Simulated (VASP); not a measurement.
Computed with PBEsol GGA, VASP's PBE PAW potentials (set 64) (plane waves; VASP 6.6.1).

A VASP calculation is set up with these files.

### INCAR
```
SYSTEM = TmTe
PREC = Accurate
ENCUT = 400
EDIFF = 1E-6
NELM = 100
ALGO = Normal
LREAL = .FALSE.
LASPH = .TRUE.
ISMEAR = 1
SIGMA = 0.1
GGA = PS
LMAXMIX = 6
LWAVE = .FALSE.
LCHARG = .FALSE.
IBRION = 2
ISIF = 3
NSW = 60
EDIFFG = -0.01
```

POSCAR:
```
TmTe
1.0
  0.0000000000   2.9963264612   2.9963264612
  2.9963264612   0.0000000000   2.9963264612
  2.9963264612   2.9963264612   0.0000000000
Tm Te
1 1
Cartesian
  2.9963264612   2.9963264612   2.9963264612
  0.0000000000   0.0000000000   0.0000000000
```

File KPOINTS:
```
kpoints
0
gamma
 10 10 10
```

POTCAR, in this order: Tm_3 Te (PBE.64 set). Program: vasp_std.

The run wrote:

OSZICAR:
```
       N       E                     dE             d eps       ncg     rms          rms(c)
DAV:   1     0.428244795831E+02    0.42824E+02   -0.53595E+03  1034   0.935E+02
DAV:   2    -0.681830545935E+01   -0.49643E+02   -0.46477E+02  1315   0.257E+02
DAV:   3    -0.107288165592E+02   -0.39105E+01   -0.35604E+01  1604   0.430E+01
DAV:   4    -0.108803134102E+02   -0.15150E+00   -0.14679E+00  1558   0.671E+00
DAV:   5    -0.108850779019E+02   -0.47645E-02   -0.47291E-02  1508   0.107E+00    0.187E+01
DAV:   6    -0.108643872192E+02    0.20691E-01   -0.91911E-02  1685   0.267E+00    0.115E+01
DAV:   7    -0.108791261696E+02   -0.14739E-01   -0.62657E-02  1670   0.257E+00    0.374E-01
DAV:   8    -0.108763138273E+02    0.28123E-02   -0.14743E-02  1665   0.987E-01    0.801E-02
DAV:   9    -0.108763208166E+02   -0.69893E-05   -0.36326E-04  1268   0.159E-01    0.529E-02
DAV:  10    -0.108763193035E+02    0.15131E-05   -0.27534E-05  1619   0.472E-02    0.229E-02
DAV:  11    -0.108763187100E+02    0.59351E-06   -0.47102E-06  1574   0.174E-02
   1 F= -.10876319E+02 E0= -.10876345E+02  d E =-.108763E+02
```

**OUTCAR**
```
------------------------ aborting loop because EDIFF is reached ----------------------------------------
  FORCE on cell =-STRESS in cart. coord.  units (eV):
  Direction    XX          YY          ZZ          XY          YZ          ZX
  --------------------------------------------------------------------------------------
  Total       -0.0096730     -0.0096730     -0.0096730      0.0000000     -0.0000000      0.0000000
  in kB       -0.2880535     -0.2880535     -0.2880535      0.0000000     -0.0000000      0.0000000
  external PRESSURE =      -0.2880535 kB  Pullay stress =       0.0000000 kB
  volume of cell :       53.80
      direct lattice vectors                 reciprocal lattice vectors
     0.000000000  2.996326461  2.996326461    -0.166871002  0.166871002  0.166871002
     2.996326461  0.000000000  2.996326461     0.166871002 -0.166871002  0.166871002
     2.996326461  2.996326461  0.000000000     0.166871002  0.166871002 -0.166871002
  FREE ENERGIE OF THE ION-ELECTRON SYSTEM (eV)
  ---------------------------------------------------
  free  energy   TOTEN  =       -10.8763187100 eV

  energy  without entropy=      -10.8763987318  energy(sigma->0) =      -10.87634538

 reached required accuracy - stopping structural energy minimisation
```
(Selected blocks of OUTCAR.)

The 4f electrons are frozen in the core of the lanthanide potential, so 4f levels, which can set the real gap, and their magnetism are missing.

The structure comes from a computed database's TmTe entry (Fm-3m); how it stands against other phases isn't given here. It was relaxed first. The start is the result of an earlier pass. The electron count is odd and the run is not spin-polarised, which forces a metal.
